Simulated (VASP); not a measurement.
Calculation: PBE GGA, VASP's PBE PAW potentials (set 64) (plane waves; VASP 6.6.1).

Input for VASP

**POSCAR**
```
TiN
1
    0.0000000000     2.1119017776     2.1119017776
    2.1119017776     0.0000000000     2.1119017776
    2.1119017776     2.1119017776     0.0000000000
Ti N
1 1
Direct
  0.0000000000   0.0000000000   0.0000000000
  0.5000000000   0.5000000000   0.5000000000
```

### INCAR
```
ISIF=3   ! ions, shape and volume
ALGO=Normal   ! blocked Davidson
EDIFFG=-0.02   ! ionic stop
NSW=40   ! most ionic steps
LCHARG=.False.
LASPH=.True.
LWAVE=.False.
PREC=Accurate
SIGMA=0.1   ! width (eV)
GGA=PE   ! PBE
NELM=100
EDIFF=1E-6
LREAL=.False.
LMAXMIX=4
PSTRESS=100   ! kbar
SYSTEM=TiN
IBRION=2   ! conjugate gradients
ENCUT=620   ! plane-wave cut-off (eV)
ISMEAR=1   ! Methfessel-Paxton
```

**KPOINTS**
```
kpoints
0
G
 15 15 15
```

POTCAR, in this order: Ti_sv N (PBE.64 set). Program: vasp_std.

Q: Predict the energy per atom (σ→0), volume per atom, band gap (on the k-mesh).

A: 
- energy per atom (σ→0) = -9.810 eV/atom
- band gap (on the k-mesh) = none (metal, semimetal or under 0.01 eV)
- volume per atom = 9.27 Å³/atom

**OSZICAR**
```
...
DAV:   5    -0.196181566255E+02   -0.18615E-02   -0.34561E-03  4476   0.580E-01    0.141E-01
DAV:   6    -0.196183598031E+02   -0.20318E-03   -0.11766E-04  3172   0.965E-02    0.132E-01
DAV:   7    -0.196194221189E+02   -0.10623E-02   -0.17642E-03  3540   0.361E-01    0.380E-02
DAV:   8    -0.196194375283E+02   -0.15409E-04   -0.38682E-04  3532   0.171E-01    0.176E-02
DAV:   9    -0.196194534069E+02   -0.15879E-04   -0.37136E-05  3748   0.449E-02    0.849E-03
DAV:  10    -0.196194554414E+02   -0.20345E-05   -0.94197E-06  3484   0.207E-02    0.581E-03
DAV:  11    -0.196194552843E+02    0.15713E-06   -0.40941E-07  1468   0.886E-03
   3 F= -.18462465E+02 E0= -.18462557E+02  d E =-.484145E-02
```

The compound is TiN in the rock salt structure. This run relaxes it under an external pressure of 10 GPa. F and E0 in the last line of OSZICAR include the pressure–volume term, so they are enthalpies; the energy per atom above leaves it out. Symmetry was kept, so distortions that lower it aren't found. The electron count is odd and the run is not spin-polarised, which forces a metal.
